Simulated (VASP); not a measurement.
VASP runs on BaAu (space group Pnma) share one base input (PBEsol GGA, plane waves, VASP's PBE PAW potentials (set 64)) and change the settings named in each case.

**KPOINTS**
```
Automatic mesh
0
Gamma
2 3 3
0 0 0
```

File POSCAR:
```
BaAu
1
    8.3310000000     0.0000000000     0.0000000000
    0.0000000000     4.9309000000     0.0000000000
    0.0000000000     0.0000000000     6.3928000000
Ba Au
4 4
Direct
  0.1837600000   0.2500000000   0.6376200000
  0.3162400000   0.7500000000   0.1376200000
  0.6837600000   0.2500000000   0.8623800000
  0.8162400000   0.7500000000   0.3623800000
  0.0373500000   0.2500000000   0.1338300000
  0.4626500000   0.7500000000   0.6338300000
  0.5373500000   0.2500000000   0.3661700000
  0.9626500000   0.7500000000   0.8661700000
```

### INCAR
```
! general
SYSTEM   =  BaAu
PREC     =  Accurate
ENCUT    =  300
LREAL    =  .False.
LASPH    =  .True.

! electronic loop
EDIFF    =  1E-6
NELM     =  100
ALGO     =  Normal
LMAXMIX  =  6

! smearing
ISMEAR   =  -1
SIGMA    =  0.05

! functional
GGA      =  PS

! ions
ISIF     =  2

! output
LWAVE    =  .False.
LCHARG   =  .False.
```

POTCAR, in this order: Ba_sv Au (PBE.64 set). Program: vasp_std.

| change | E(σ→0) (eV/atom) | pressure (GPa) | −TS (eV) |
|---|---|---|---|
| base run | -3.7050 | -0.76 | -0.0448 |
| GGA removed, POTCAR Ba_sv Au (LDA.64 set) | -4.0115 | -2.32 | -0.0466 |
| GGA_COMPAT = .FALSE., LNONCOLLINEAR = .TRUE., LSORBIT = .TRUE., MAGMOM = 0.0 0.0 0.0 0.0 0.0 0.0 0.0 0.0 0.0 0.0 0.0 0.0 0.0 0.0 0.0 0.0 0.0 0.0 0.0 0.0 0.0 0.0 0.0 0.0, program vasp_ncl | -3.9371 | -1.10 | -0.0437 |
| KPOINTS 1×2×2 Γ-centred mesh | -3.7665 | -1.71 | -0.0211 |
 Energies of different potentials or functionals have different zeros.  Unless said otherwise, spin-orbit coupling is left out, though it shifts the bands of the heavy elements here. At 300 eV the pressure can carry a Pulay error. The 2×3×3 mesh is coarse for a metal and no denser one is shown, so the energies and pressures may not be converged with k-points.

Left out are runs that ran out of time, are held back, or changed the cell or the kind of run, fixed moments of cells without a moment, rows past the twelfth, gaps on odd meshes, pressures of charged cells and columns that move by less than the noise.

The structure comes from a measured BaAu entry of the Crystallography Open Database, whose conditions weren't checked. The cell was not relaxed at this level.
